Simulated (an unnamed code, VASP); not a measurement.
**Two plane-wave programs on CsB5**

```
CELL_PARAMETERS angstrom
0.00000 3.53766 3.53766
3.53766 0.00000 3.53766
3.53766 3.53766 0.00000
ATOMIC_POSITIONS crystal
Cs 0.00000 0.00000 0.00000
B 0.25000 0.25000 0.25000
B 0.12500 0.62500 0.62500
B 0.62500 0.62500 0.62500
B 0.62500 0.12500 0.62500
B 0.62500 0.62500 0.12500
```

Change from the starting cell: species swapped into the HoCu5 type (F-43m, No. 216).

Alike in both runs: task relaxation of cell and atoms; functional PBE; k mesh 4 × 4 × 4; occupations gaussian, width 0.1 eV; no spin polarisation.

|  | VASP | unnamed code |
| --- | --- | --- |
| version | VASP 6.6.1 | unnamed code |
| potentials or method | VASP PAW PBE potentials, release 64 (Cs_sv, B) | scalar-relativistic, plane waves, PAW |
| plane-wave cutoff (eV) | 600 | 420 |
| valence electrons in the cell | 24 | 24 |

```csv
,VASP,unnamed code,unnamed code less VASP
"gap on the k mesh at the Fermi level, each at its own relaxed structure (eV)",none,none,-
relaxed volume (Å³/atom),16.03,15.94,-0.086
relaxed cell length with the largest relative difference (Å),5.142,5.133,-0.0092
energy change over the relaxation (meV/atom),-451,-444,+7.1
```

A gap of «none» marks a metal or a gap that the smearing closes.

Caveats: the k mesh is coarse (spacing up to 0.38 Å⁻¹), so the values aren't converged. Spin-orbit coupling is left out, which matters for the levels of Cs.

How long it took:

|  | VASP | unnamed code |
| --- | --- | --- |
| wall time | not given | 7.4 s |
| run on | 1 core | 1 thread |
| processor | Intel Xeon Platinum 8375C (Ice Lake) | AMD EPYC 9R45 (Zen 5) |
| launch command | `mpirun -np 1 vasp_std > vasp.out` | `dft run input.yaml --threads 1 --pin off --max-ram 2048MiB --backend cpu --events-out ev --progress --plain --runs-dir out` |

Each run was timed once on a shared host, so it is rough. The unnamed code's time covers its whole relaxation, of 13 steps. The unnamed code was a development build. These times show the scale of the cost.
